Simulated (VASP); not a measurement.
These are PBEsol GGA, VASP's PBE PAW potentials (set 64) (plane waves; VASP) values and carry that method's errors.

A VASP calculation is set up with these files.

### INCAR
```
DIPOL=0.123 0.137 0.151
EDIFF=1E-7   # SCF stop (eV)
LREAL=.FALSE.
SIGMA=0.01   # width (eV)
LWAVE=.FALSE.
GGA=PS   # PBEsol
SYSTEM=AlN
ISIF=2   # forces and stress, cell fixed
LCHARG=.FALSE.
PREC=Accurate
ISMEAR=0   # Gaussian
ENCUT=520   # plane-wave cut-off (eV)
ALGO=Normal
LASPH=.TRUE.   # aspherical one-centre terms
LCALCPOL=.TRUE.
NELM=100
```

### POSCAR
```
AlN
1
    3.1117838002     0.0000000000     0.0000000000
   -1.5558919001     2.6948834108     0.0000000000
    0.0000000000     0.0000000000     4.9886762455
Al N
2 2
Direct
  0.6666670000   0.3333330000   0.4577769900
  0.3333330000   0.6666670000   0.9577769900
  0.6666670000   0.3333330000   0.9222230100
  0.3333330000   0.6666670000   0.4222230100
```

**KPOINTS**
```
Automatic mesh
0
Gamma
9 9 5
0 0 0
```

POTCAR, in this order: Al N (PBE.64 set). Program: vasp_std.

The run wrote:

File OSZICAR:
```
       N       E                     dE             d eps       ncg     rms          rms(c)
DAV:   1     0.520331575770E+02    0.52033E+02   -0.76491E+03   864   0.120E+03
DAV:   2    -0.311510813900E+02   -0.83184E+02   -0.75033E+02  1244   0.220E+02
DAV:   3    -0.352441417715E+02   -0.40931E+01   -0.40760E+01  1132   0.556E+01
DAV:   4    -0.352792272861E+02   -0.35086E-01   -0.35074E-01  1000   0.586E+00
DAV:   5    -0.352797716402E+02   -0.54435E-03   -0.54426E-03  1108   0.727E-01    0.123E+01
DAV:   6    -0.305077683921E+02    0.47720E+01   -0.16909E+01  1060   0.311E+01    0.445E+00
DAV:   7    -0.304765402379E+02    0.31228E-01   -0.66666E-01   956   0.622E+00    0.292E+00
DAV:   8    -0.304414087735E+02    0.35131E-01   -0.83888E-02  1016   0.296E+00    0.442E-01
DAV:   9    -0.304368163383E+02    0.45924E-02   -0.18277E-02  1116   0.999E-01    0.241E-01
DAV:  10    -0.304371051460E+02   -0.28881E-03   -0.11567E-03   992   0.272E-01    0.120E-01
DAV:  11    -0.304370522846E+02    0.52861E-04   -0.13867E-04  1092   0.103E-01    0.202E-02
DAV:  12    -0.304370530309E+02   -0.74632E-06   -0.32023E-06  1008   0.180E-02    0.631E-03
DAV:  13    -0.304370527415E+02    0.28941E-06   -0.15160E-06  1076   0.962E-03    0.841E-04
DAV:  14    -0.304370527425E+02   -0.98214E-09   -0.45384E-08   604   0.225E-03
   1 F= -.30437053E+02 E0= -.30437053E+02  d E =-.283021E-39
```

### OUTCAR
```
------------------------ aborting loop because EDIFF is reached ----------------------------------------
  FORCE on cell =-STRESS in cart. coord.  units (eV):
  Direction    XX          YY          ZZ          XY          YZ          ZX
  --------------------------------------------------------------------------------------
  Total        4.4311899      4.4311885     -3.2025421      0.0000000      0.0000000      0.0000000
  in kB      169.7056211    169.7055693   -122.6508919      0.0000000      0.0000000      0.0000000
  external PRESSURE =      72.2534328 kB  Pullay stress =       0.0000000 kB
  volume of cell :       41.83
      direct lattice vectors                 reciprocal lattice vectors
     3.111783800  0.000000000  0.000000000     0.321359087  0.185536784  0.000000000
    -1.555891900  2.694883411  0.000000000     0.000000000  0.371073567  0.000000000
     0.000000000  0.000000000  4.988676245     0.000000000  0.000000000  0.200453978
 POSITION                                       TOTAL-FORCE (eV/Angst)
 -----------------------------------------------------------------------------------
      1.55589      0.89829      2.28370        -0.000000      0.000000      0.972989
     -0.00000      1.79659      4.77804        -0.000000     -0.000000      0.972989
      1.55589      0.89829      4.60067         0.000000     -0.000000     -0.972989
     -0.00000      1.79659      2.10633         0.000000      0.000000     -0.972989
 -----------------------------------------------------------------------------------
    total drift:                               -0.000748      0.000432      0.000140
  FREE ENERGIE OF THE ION-ELECTRON SYSTEM (eV)
  ---------------------------------------------------
  free  energy   TOTEN  =       -30.4370527425 eV

  energy  without entropy=      -30.4370527425  energy(sigma->0) =      -30.43705274

            Ionic dipole moment: p[ion]=(    -2.71348    -5.90718     2.75820 ) |e| Angst

 Total electronic dipole moment: p[elc]=(    -0.00001    -0.00000    -3.70989 ) |e| Angst
```
(Selected blocks of OUTCAR.)

File OUTCAR:
```
 val. band max:        7.0974830865   @ k =   0.0000   0.0000   0.0000

 cond. band min:       9.9645679486   @ k =   0.0000   0.0000   0.0000


 Fermi energy:         7.1868596107

 k-point     1 :       0.0000    0.0000    0.0000
  band No.  band energies     occupation
      1      -9.1515      2.00000
      2      -7.0512      2.00000
      3       0.3639      2.00000
      4       4.7022      2.00000
      5       4.7023      2.00000
      6       5.3428      2.00000
      7       5.3428      2.00000
      8       7.0975      2.00000
      9       9.9646      0.00000
     10      12.8280      0.00000
     11      16.9599      0.00000
     12      16.9847      0.00000

 k-point     2 :       0.1111    0.0000    0.0000
  band No.  band energies     occupation
      1      -8.9925      2.00000
      2      -6.9563      2.00000
      3       0.5532      2.00000
      4       4.0631      2.00000
      5       4.5311      2.00000
      6       4.7279      2.00000
      7       5.3205      2.00000
      8       7.0058      2.00000
      9      10.5685      0.00000
     10      13.3978      0.00000
     11      15.8232      0.00000
     12      16.5428      0.00000

 k-point     3 :       0.2222    0.0000    0.0000
  band No.  band energies     occupation
      1      -8.5409      2.00000
      2      -6.7165      2.00000
      3       1.1067      2.00000
      4       2.6599      2.00000
      5       3.5417      2.00000
      6       4.1723      2.00000
      7       5.2168      2.00000
      8       6.6668      2.00000
      9      11.6562      0.00000
     10      13.7005      0.00000
     11      15.0941      0.00000
     12      15.5346      0.00000

 k-point     4 :       0.3333    0.0000    0.0000
  band No.  band energies     occupation
      1      -7.8896      2.00000
      2      -6.4780      2.00000
      3       1.2893      2.00000
      4       1.9652      2.00000
      5       2.4026      2.00000
      6       3.8338      2.00000
...
```

The structure comes from a computed database's AlN entry (P6_3mc); how it stands against other phases isn't given here. It was relaxed first.
